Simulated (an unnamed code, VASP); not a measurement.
## CuPd2F: VASP beside the unnamed code

Aim: how closely do two programs agree when they are given the same cell, functional and k mesh? The cell is generated by rule, not measured, and may not be a known phase. The cell comes out of the VASP series on this material, whose earlier steps may have relaxed, scaled or displaced it; both programs get it as it stands.

Calculated with the unnamed code; plane waves, with VASP 6.6.1 beside it; band structure at PBE, single point at PBE and band structure at PBE, spin-orbit coupling.

### Step 1. Starting point

Symmetry: P6/mmm, No. 191, hexagonal system. Conventional cell: a = 4.585 Å, b = 4.585 Å, c = 3.709 Å, α = 90.00°, β = 90.00°, γ = 120.00°. Cu has 2 F at 1.85 Å nearest. Pd has 3 Pd at 2.65 Å and 3 F at 2.65 Å nearest. Nearest to F lie 2 Cu at 1.85 Å. Farther neighbours and most contacts between anions are not listed.

### Step 2. The unnamed code: band structure, PBE

The unnamed code runs on its default PAW (the set named soft_2) files.

The same path points are solved in both programs, so levels can be compared one by one.

The input, input.yaml:

```yaml
crystal:
  lattice:
    - [4.5847834003, 0.0, 0.0]
    - [-2.2923917002, 3.9705388978, 0.0]
    - [0.0, 0.0, 3.7092636661]
  atoms:
    - { symbol: Cu, position: [0.0, 0.0, 0.5] }
    - { symbol: Pd, position: [0.33333333, 0.66666667, 0.0] }
    - { symbol: Pd, position: [0.66666667, 0.33333333, 0.0] }
    - { symbol: F, position: [0.0, 0.0, 0.0] }
hamiltonian:
  xc: pbe
  pseudopotentials: { kind: paw }
kpoints:
  mp_grid: { grid: [6, 6, 6] }
  band_path:
    path:
      - [0.0, 0.0, 0.0]
      - [0.13333, 0.0, 0.0]
      - [0.3, 0.0, 0.0]
      - [0.46667, 0.0, 0.0]
      - [0.46667, 0.06667, 0.0]
      - [0.41111, 0.17778, 0.0]
      - [0.35556, 0.28889, 0.0]
      - [0.28889, 0.28889, 0.0]
      - [0.17778, 0.17778, 0.0]
      - [0.06667, 0.06667, 0.0]
      - [0.0, 0.0, 0.03333]
      - [0.0, 0.0, 0.2]
      - [0.0, 0.0, 0.36667]
      - [0.0, 0.0, 0.5]
      - [0.16667, 0.0, 0.5]
      - [0.3, 0.0, 0.5]
      - [0.46667, 0.0, 0.5]
      - [0.46667, 0.06667, 0.5]
      - [0.41111, 0.17778, 0.5]
      - [0.35556, 0.28889, 0.5]
      - [0.28889, 0.28889, 0.5]
      - [0.17778, 0.17778, 0.5]
      - [0.06667, 0.06667, 0.5]
      - [0.5, 0.0, 0.46667]
      - [0.5, 0.0, 0.3]
      - [0.5, 0.0, 0.13333]
      - [0.33333, 0.33333, 0.0]
      - [0.33333, 0.33333, 0.16667]
      - [0.33333, 0.33333, 0.33333]
      - [0.33333, 0.33333, 0.5]
    npoints: 1
scf:
  occupations: { method: gaussian, width: 0.05 }
  n_extra_bands: 8
output:
  forces: true
  stress: true
  eigenvalues: true
  write_density: true
  write_potential: true
  elf: true
  volumetric_format: npy
```

The run is started by

```
$ dft run input.yaml --threads 2 --pin off --max-ram 4608MiB --backend cpu --events-out ev --progress --plain --runs-dir out
```

Numbers of over 12 decimals in the logs are rounded to 6 here.

Output:

```text
scf.n_extra_bands = 8 over 31 filled bands (N_el = 62.0): the run solves 39 bands
Engine: dft, aarch64-unknown-linux-gnu
Pseudopotentials: kind: paw
Pseudopotential: Cu, paw, valence charge 19, recommended cutoff 420 eV (normal), Cu.paw
Pseudopotential: Pd, paw, valence charge 18, recommended cutoff 420 eV (normal), Pd.paw
Pseudopotential: F, paw, valence charge 7, recommended cutoff 420 eV (normal), F.paw
Functional definition: PBE
  parameter kappa = 0.804
  parameter beta = 0.066725
  exchange = pbe_x(kappa = kappa, mu = beta*pi^2/3)
  correlation = pbe_c(beta = beta)
Crystal: 4 atoms, lattice volume = 67.524 Å³
Basis set: ecut = 420 eV, 1315 PW (Γ), exchange–correlation on 64×64×50 points (8 copies of the dense FFT grid, shifted against one another)
Bands: 39, of which v1, the nominal top of the filled ones, is band 31 counted from 1 (30 counted from 0)
Symmetry: 24 space group operations
Space group: P6/mmm (ITA 191), of the structure as read, at distance tolerance 4.1e-5 Å
k-points: 28 of 216
Non-local potential: Cu, projectors of the file, l = 0: 3, l = 1: 2, l = 2: 3, l = 3: 1
Non-local potential: Pd, projectors of the file, l = 0: 2, l = 1: 2, l = 2: 2, l = 3: 1
Non-local potential: F, projectors of the file, l = 0: 2, l = 1: 2, l = 2: 1
PAW form: soft (Blöchl's): semilocal exchange-correlation on the pseudo side does not see the compensation charge
PAW one-centre angular grid: Cu, 590 points (default); XC on 64 Gauss nodes
PAW one-centre angular grid: Pd, 590 points (default); XC on 64 Gauss nodes
PAW one-centre angular grid: F, 110 points (default); XC on 64 Gauss nodes
Initial density: superposition of atomic densities (neutral atoms: chi_scale 0, normalization atom), corrected by the library's trained network
Initial wavefunctions: pseudopotential atomic-orbital guess
Functional: x = pbe(κ = 0.804, μ = 0.219515), c = pbe(β = 0.066725)
SCF iter   1: F=—  HF=-21375.498592 eV  |F-HF|=—  |Δ(HF+E_count)|=         —  Δρ=1.48e-2  dr2=5.20e-2  ethr=1.77e-3  ⟨swp⟩=5.7  Hψ=4158  notcnv=0  defer=6
preconditioner: auto → LDOS  [metal: Δε(μ)=0.043 eV  Ē_g=9.886 eV  σ=0.050 eV  W_gap=0.42  n_scr=20 (ndim 8)  ℏωp=27.9 eV  f_vac=0.017  D(μ)=3.95/eV (n_scr^D=44)  β→1.0]
SCF iter   2: F=—  HF=-21375.496010 eV  |F-HF|=—  |Δ(HF+E_count)|=   2.58e-3  Δρ=1.43e-2  dr2=6.95e-2  ethr=8.39e-5  ⟨swp⟩=2.1  Hψ=2305  notcnv=0  defer=50
preconditioner: auto → Kerker (q_TF=auto, 2.690 Å⁻¹)  [metal: Δε(μ)=0.029 eV  Ē_g=9.931 eV  σ=0.050 eV  W_gap=0.31  n_scr=20 (ndim 8)  ℏωp=27.9 eV  f_vac=0.004  D(μ)=7.19/eV (n_scr^D=94)  β→0.5]
SCF iter   3: F=—  HF=-21375.484250 eV  |F-HF|=—  |Δ(HF+E_count)|=   1.18e-2  Δρ=4.36e-3  dr2=8.17e-3  ethr=8.39e-5  ⟨swp⟩=2.2  Hψ=1782  notcnv=0  defer=50
SCF iter   4: F=—  HF=-21375.483451 eV  |F-HF|=—  |Δ(HF+E_count)|=   7.98e-4  Δρ=1.54e-3  dr2=8.23e-4  ethr=1.32e-5  ⟨swp⟩=1.0  Hψ=1063  notcnv=0  defer=50
SCF iter   5: F=—  HF=-21375.483545 eV  |F-HF|=—  |Δ(HF+E_count)|=   9.42e-5  Δρ=5.29e-4  dr2=1.42e-4  ethr=1.33e-6  ⟨swp⟩=1.6  Hψ=1398  notcnv=0  defer=50
SCF iter   6: F=—  HF=-21375.483579 eV  |F-HF|=—  |Δ(HF+E_count)|=   3.37e-5  Δρ=1.57e-4  dr2=1.26e-5  ethr=2.29e-7  ⟨swp⟩=2.1  Hψ=1508  notcnv=0  defer=50
SCF iter   7: F=—  HF=-21375.483878 eV  |F-HF|=—  |Δ(HF+E_count)|=   2.98e-4  Δρ=5.44e-5  dr2=1.79e-6  ethr=2.03e-8  ⟨swp⟩=2.0  Hψ=1786  notcnv=0  defer=50
SCF iter   8: F=—  HF=-21375.483878 eV  |F-HF|=—  |Δ(HF+E_count)|=   2.93e-8  Δρ=2.68e-5  dr2=5.67e-7  ethr=2.88e-9  ⟨swp⟩=2.0  Hψ=1647  notcnv=0  defer=50
SCF iter   9: F=-21375.483877 eV  HF=-21375.483877 eV  |F-HF|=1.33e-8  |Δ(HF+E_count)|=   8.73e-8  Δρ=6.08e-6  dr2=2.64e-8  ethr=1.61e-10  ⟨swp⟩=10.1  Hψ=7041  notcnv=0
SCF 1 converged in 9 iterations: F = -21375.483877 eV  dr2 = 2.64e-8
  greatest PAW one-centre occupation: 1.000 electrons in one spin orbital (limit 2), on the Cu atom at site 0 (counted from 0), in its partial waves of l = 0
NSCF: frozen V_eff on 30 k-points
SCF converged after 9 iterations
Free energy (F): -21375.483877 eV
Harris-Foulkes:  -21375.483877 eV  (|F-HF|=1.33e-8)
Internal energy: -21375.477010 eV  (E = F + TS)
E sigma→0 (E₀):  -21375.480444 eV
Entropy (-TS):   -0.006867 eV (-1.717 meV/atom)
Fermi energy:    10.950763 eV
--- Per-component energies (eV) ---
  E_band       = -1015.833773
  E_kinetic    = 1533.185019
  E_local      = -10369.741047  (includes V_loc(G=0)·N_el)
  E_nonlocal   = 914.057740
  E_hartree    = 4367.839630
  E_xc         = -499.838898
  E_vxc        = -631.639825  (∫ρ·V_xc dr)
  E_paw        = -9375.878431  (= ΣΔE_a)
  E_vpaw       = -1197.370108  (= ΣTr[D̂ρ^β])
  E_aug_tail   = 0.002645  (compensation charges beyond the density's cutoff)
  E_ewald      = -7945.103668
  E_smearing   = -0.006867  (= −TS)
  E_closure    = 0.000000  (closes the sum)
  Σ components = -21375.483877   (vs F -21375.483877, Δ=0.00e0)
--- Forces (eV/Å), atoms counted from 1 ---
  atom   1  Cu     0.00000000     0.00000000     0.00000000
  atom   2  Pd     0.00000000     0.00000000    -0.00000000
  atom   3  Pd    -0.00000000    -0.00000000     0.00000000
  atom   4  F      0.00000000    -0.00000000     0.00000000
  max |Σ_I F_I| component: 4.63e-18 eV/Å
--- Stress (GPa, compression-positive) ---
        0.539771       0.000000       0.000000
        0.000000       0.539771      -0.000000
        0.000000      -0.000000      -0.829064
  P = ⅓ Tr σ = 0.0835 GPa (0.835 kbar)
--- Band table (eV; the first three rows and the last of 28) ---
  k-point 0: bands = [... 27 lower, 10.1288, 10.1899, 10.1899, 10.6402, 10.6402, 17.2683, 17.2683, 17.4067, ... 4 higher]
  k-point 1: bands = [... 27 lower, 10.2038, 10.2364, 10.3112, 10.5562, 10.5562, 15.9516, 17.6065, 17.6065, ... 4 higher]
  k-point 2: bands = [... 27 lower, 10.2334, 10.3444, 10.3444, 10.7087, 10.9845, 13.9392, 18.3450, 18.3450, ... 4 higher]
  k-point 27: bands = [... 27 lower, 10.6836, 10.7565, 10.7565, 11.2967, 14.1926, 14.1926, 14.6113, 14.6113, ... 4 higher]
```

The job ended after 7.2 s (2 threads of Arm Neoverse N1, shared host; peak memory 0.38 GiB; 14 s of CPU time).

### Step 3. VASP: band structure, PBE

The same cell, functional, mesh and smearing now go to VASP, with its own data sets and cutoff.

Lines of VASP's logs that name or quote its potential files are left out.

The input, INCAR:

```
SYSTEM = CuPd2F
PREC = Accurate
ENCUT = 520
EDIFF = 1E-06
NELM = 100
ISMEAR = 0
SIGMA = 0.05
LREAL = .FALSE.
ALGO = Normal
GGA = PE
LORBIT = 11
LWAVE = .FALSE.
LCHARG = .FALSE.
KPAR = 2
```

The input, POSCAR:

```
CuPd2F
1.0
    4.5847834003      0.0000000000      0.0000000000
   -2.2923917002      3.9705388978      0.0000000000
    0.0000000000      0.0000000000      3.7092636661
Cu Pd F
1 2 1
Direct
    0.0000000000      0.0000000000      0.5000000000
    0.3333333300      0.6666666700      0.0000000000
    0.6666666700      0.3333333300      0.0000000000
    0.0000000000      0.0000000000      0.0000000000
```

The input, KPOINTS:

```
Automatic mesh
0
Gamma
6 6 6
0 0 0
```

The input, KPOINTS_OPT:

```
Line mode
16
Line-mode
Reciprocal
  0.00000000   0.00000000   0.00000000 GAMMA
  0.50000000   0.00000000   0.00000000 M

  0.50000000   0.00000000   0.00000000 M
  0.33333333   0.33333333   0.00000000 K

  0.33333333   0.33333333   0.00000000 K
  0.00000000   0.00000000   0.00000000 GAMMA

  0.00000000   0.00000000   0.00000000 GAMMA
  0.00000000   0.00000000   0.50000000 A

  0.00000000   0.00000000   0.50000000 A
  0.50000000   0.00000000   0.50000000 L

  0.50000000   0.00000000   0.50000000 L
  0.33333333   0.33333333   0.50000000 H

  0.33333333   0.33333333   0.50000000 H
  0.00000000   0.00000000   0.50000000 A

  0.50000000   0.00000000   0.50000000 L
  0.50000000   0.00000000   0.00000000 M

  0.33333333   0.33333333   0.00000000 K
  0.33333333   0.33333333   0.50000000 H
```

PAW data sets: Cu, Pd and F (PBE family, release 64).

The run is started by

```
$ mpirun -np 2 vasp_std
```

Output:

```text
[banner, memory and clock lines left out]
running    2 mpi-ranks, on    1 nodes
 distrk:  each k-point on    1 cores,    2 groups
 distr:  one band on    1 cores,    1 groups

 POSCAR found type information on POSCAR CuPdF
 POSCAR found :  3 types and       4 ions
 LDA part: xc-table for (Slater+PW92), standard interpolation
 POSCAR, INCAR and KPOINTS ok, starting setup
 FFT: planning ... GRIDC
 FFT: planning ... GRID_SOFT
 FFT: planning ... GRID
 WAVECAR not read
 entering main loop
       N       E                     dE             d eps       ncg     rms          rms(c)
DAV:   1     0.304606708471E+03    0.30461E+03   -0.18295E+04  1304   0.193E+03
DAV:   2     0.100556747328E+02   -0.29455E+03   -0.28186E+03  1444   0.406E+02
DAV:   3    -0.168788614456E+02   -0.26935E+02   -0.25793E+02  1702   0.118E+02
DAV:   4    -0.176020683080E+02   -0.72321E+00   -0.72161E+00  1427   0.200E+01
DAV:   5    -0.176287018161E+02   -0.26634E-01   -0.26631E-01  1774   0.375E+00    0.178E+01
DAV:   6    -0.265358937418E+02   -0.89072E+01   -0.97049E+01  1484   0.233E+02    0.179E+01
DAV:   7    -0.166951271102E+02    0.98408E+01   -0.19612E+01  1722   0.866E+01    0.864E+00
DAV:   8    -0.152512551721E+02    0.14439E+01   -0.36799E+00  1662   0.546E+01    0.430E+00
DAV:   9    -0.154052370620E+02   -0.15398E+00   -0.29321E+00  1719   0.660E+01    0.803E+00
DAV:  10    -0.150514442017E+02    0.35379E+00   -0.32917E+00  1845   0.352E+01    0.983E-01
DAV:  11    -0.150666237761E+02   -0.15180E-01   -0.18912E-01  1877   0.136E+01    0.206E+00
DAV:  12    -0.150155984382E+02    0.51025E-01   -0.95761E-02  1770   0.132E+01    0.256E-01
DAV:  13    -0.150142665625E+02    0.13319E-02   -0.65857E-03  1867   0.957E-01    0.238E-01
DAV:  14    -0.150135034712E+02    0.76309E-03   -0.19639E-03  1915   0.164E+00    0.337E-02
DAV:  15    -0.150135131506E+02   -0.96794E-05   -0.31295E-04  1924   0.254E-01    0.306E-02
DAV:  16    -0.150135049323E+02    0.82183E-05   -0.50548E-05  1701   0.245E-01    0.753E-03
DAV:  17    -0.150135044896E+02    0.44274E-06   -0.49984E-06  1158   0.769E-02
   1 F= -.15013504E+02 E0= -.15009768E+02  d E =-.747255E-02
 Start KPOINTS_OPT (optional k-point list driver)
k-point batch [1-28\144]
       N       E                     dE             ncg
DAV:   1     0.996011330274E+04   -0.87768E+04     1288
DAV:   2     0.157111730208E+04   -0.83890E+04     1498
DAV:   3     0.995307599005E+03   -0.57581E+03     1451
DAV:   4     0.979752732479E+03   -0.15555E+02     1395
DAV:   5     0.979224918436E+03   -0.52781E+00     1715
DAV:   6     0.979206652938E+03   -0.18265E-01     1538
DAV:   7     0.979206413481E+03   -0.23946E-03     1766
DAV:   8     0.979206411516E+03   -0.19654E-05      864
DAV:   9     0.979206411093E+03   -0.42271E-06      679
[...]
k-point batch [141-144\144]
       N       E                     dE             ncg
DAV:   1     0.282005634392E+05   -0.39756E+04      184
DAV:   2     0.270310083531E+05   -0.11696E+04      219
DAV:   3     0.269530416728E+05   -0.77967E+02      221
DAV:   4     0.269494228760E+05   -0.36188E+01      242
DAV:   5     0.269493350199E+05   -0.87856E-01      230
DAV:   6     0.269493308801E+05   -0.41397E-02      244
DAV:   7     0.269493308398E+05   -0.40278E-04      251
DAV:   8     0.269493308393E+05   -0.49760E-06      164
```

OUTCAR, selected parts (step 3):

```text
ion  position               nearest neighbor table
   1  0.000  0.000  0.500-   4 1.85   4 1.85
   2  0.333  0.667  0.000-   3 2.65   4 2.65   3 2.65   4 2.65   4 2.65   3 2.65
   3  0.667  0.333  0.000-   2 2.65   4 2.65   2 2.65   4 2.65   4 2.65   2 2.65
   4  0.000  0.000  0.000-   1 1.85   1 1.85   3 2.65   2 2.65   3 2.65   2 2.65   3 2.65   2 2.65

  LATTYP: Found a hexagonal cell.
 ALAT       =     4.5847834003
 C/A-ratio  =     0.8090379288

 Subroutine GETGRP returns: Found 24 space group operations
 (whereof 24 operations were pure point group operations)

The static configuration has the point symmetry D_6h.

 Found     28 irreducible k-points:

   k-points           NKPTS =     28   k-points in BZ     NKDIM =     28   number of bands    NBANDS=     23

   dimension x,y,z NGX =    36 NGY =   36 NGZ =   28
   dimension x,y,z NGXF=    72 NGYF=   72 NGZF=   56

   ENCUT  =  520.0 eV  38.22 Ry    6.18 a.u.   8.52  8.52  6.90*2*pi/ulx,y,z

   NELECT =      38.0000    total number of electrons

 k-points in reciprocal lattice and weights: Automatic mesh
   0.00000000  0.00000000  0.00000000       0.005
   0.16666667  0.00000000  0.00000000       0.028
   0.33333333  0.00000000  0.00000000       0.028
   0.50000000  0.00000000  0.00000000       0.014
   0.16666667  0.16666667  0.00000000       0.028
   0.33333333  0.16666667  0.00000000       0.056
   0.33333333  0.33333333  0.00000000       0.009
   0.00000000  0.00000000  0.16666667       0.009
   0.16666667  0.00000000  0.16666667       0.056
[...]
0.33333333  0.16666667  0.50000000       0.056
   0.33333333  0.33333333  0.50000000       0.009

 average (electrostatic) potential at core
       1 -65.8832       2 -74.7745       3 -74.7745       4 -76.6158

 E-fermi :   4.5727

 k-point     1 :       0.0000    0.0000    0.0000
  band No.  band energies     occupation
    ...
     16       3.7628      2.00000
     17       3.8143      2.00000
     18       3.8143      2.00000
     19       4.2765      2.00000
     20       4.2765      2.00000
     21      10.8848      0.00000
     22      10.8848      0.00000
     23      11.0549      0.00000

 k-point     2 :       0.1667    0.0000    0.0000
  band No.  band energies     occupation
    ...
     16       3.7521      2.00000
     17       3.7627      2.00000
     18       3.9629      2.00000
     19       4.1411      2.00000
     20       4.2915      2.00000
     21       8.8838      0.00000
     22       9.8950      0.00000
     23      10.6400      0.00000

 k-point     3 :       0.3333    0.0000    0.0000
  band No.  band energies     occupation
    ...
     16       3.7087      2.00000
     17       3.9376      2.00000
     18       4.0406      2.00000
     19       4.2052      2.00000
     20       4.3236      2.00000
     21       6.8529      0.00000
     22       8.9536      0.00000
     23      10.2329      0.00000

  Total        0.1030628      0.1030628     -0.0411660     -0.0000000     -0.0000000      0.0000000
  in kB        2.4454374      2.4454374     -0.9767723     -0.0000000     -0.0000000      0.0000000
  external PRESSURE =       1.3047008 kB  Pullay stress =       0.0000000 kB

  energy-cutoff  :      520.00
  volume of cell :       67.52
      direct lattice vectors                 reciprocal lattice vectors
     4.584783400  0.000000000  0.000000000     0.218112812  0.125927491  0.000000000
    -2.292391700  3.970538898  0.000000000     0.000000000  0.251854981  0.000000000
     0.000000000  0.000000000  3.709263666     0.000000000  0.000000000  0.269595286

 POSITION                                       TOTAL-FORCE (eV/Angst)
 -----------------------------------------------------------------------------------
      0.00000      0.00000      1.85463        -0.000000      0.000000      0.000000
     -0.00000      2.64703      0.00000        -0.000000      0.000000     -0.000000
      2.29239      1.32351      0.00000         0.000000     -0.000000      0.000000
      0.00000      0.00000      0.00000        -0.000000      0.000000      0.000000
 -----------------------------------------------------------------------------------
    total drift:                                0.000000      0.000000     -0.000000

  FREE ENERGIE OF THE ION-ELECTRON SYSTEM (eV)
  ---------------------------------------------------
  free  energy   TOTEN  =       -15.0135044896 eV

  energy  without entropy=      -15.0060319346  energy(sigma->0) =      -15.00976821

 total charge
# of ion       s       p       d       tot
------------------------------------------
    1        0.327   0.232   9.258   9.817
    2        0.351   0.200   8.614   9.165
    3        0.351   0.200   8.614   9.165
    4        1.753   4.323   0.000   6.076
--------------------------------------------------
tot          2.781   4.955  26.487  34.223

[... 3 further parts left out ...]
```

This run has no spin polarisation, although Cu can carry a moment.

### Step 4. Comparison

Known differences besides the PAW data sets themselves: the data sets hold 62 valence electrons in the unnamed code (default PAW (the set named soft_2) files) and 38 in VASP; the cutoff is 420 eV in the unnamed code and 520 eV in VASP; VASP leaves aspherical gradient terms in its spheres out (LASPH is not set), the unnamed code keeps them. Total energies have different zeros and are not compared.

The two programs side by side:

```tsv
quantity	unnamed code	VASP	difference
pressure (GPa)	0.08	0.13	-0.05
```

Levels from 3 eV below to 2 eV above the Fermi level differ by 9 meV r.m.s. and 18 meV at most; each VASP level is matched to the nearest of the unnamed code, which flatters the figure a little. The unnamed code's pressure holds a Pulay correction of 0.23 GPa; VASP's holds none.

### Step 5. The unnamed code: single point, PBE

A single point gives forces, pressure and levels at one fixed geometry, so differences don't come from the geometry; what else differs is listed under the comparison.

The cell comes out of the VASP series on this material, whose earlier steps may have relaxed, scaled or displaced it; both programs get it as it stands.

input.yaml, the sections that differ from step 2:

```yaml
kpoints:
  mp_grid: { grid: [8, 8, 9] }
scf:
  occupations: { method: tetrahedron }
output:
  forces: true
  stress: true
# crystal, hamiltonian: as in step 2
```

The run is started by

```
$ dft run input.yaml --threads 2 --pin off --max-ram 4608MiB --backend cpu --events-out ev --progress --plain --runs-dir out
```

Output:

```text
Warning: output.forces, output.stress, relax.cell or npt_langevin: where a Kohn–Sham band that disperses or a degenerate level is filled in part under the method tetrahedron, the forces or the stress that this run publishes need not agree with its energy (scf.occupations.method in the input reference, under Limitations); prefer a smearing scheme for the forces or the stress
[...]
k-point 0: bands = [... 27 lower, 10.1390, 10.1987, 10.1987, 10.6518, 10.6518, 17.2723, 17.2723, 17.4082, ... 3 higher]
  k-point 1: bands = [... 27 lower, 10.2052, 10.2052, 10.2232, 10.6135, 10.6135, 16.6068, 17.4260, 17.4260, ... 3 higher]
  k-point 2: bands = [... 27 lower, 10.2221, 10.4462, 10.4995, 10.5073, 10.5073, 15.2660, 17.8537, 17.8537, ... 3 higher]
  k-point 49: bands = [... 27 lower, 10.6949, 10.7258, 10.7259, 11.2561, 13.4321, 14.0334, 14.7320, 15.1593, ... 3 higher]
[key lines of the parts left out:]
SCF converged after 11 iterations
Free energy (F): -21375.484452 eV
Fermi energy:    10.920278 eV
P = ⅓ Tr σ = 0.0383 GPa (0.383 kbar)
```

Elapsed: 8.2 s, on 2 threads; peak memory 0.4 GiB.

The run ends at a pressure of 0.04 GPa.

(Part 1 of 2 ends here.)

[Lines on the potential files, build, host, timing and source positions are cut from VASP's logs without a mark.]

[Logs are printed without paths, hosts, clocks, repeated set-up lines and the standing remarks that a program may print on its own settings, such as how far it seeks lower states.]

[Hosts, paths, dates, database ids (printed as entryN), source tags and the programs' standing remarks are cut or masked in the printed files.]
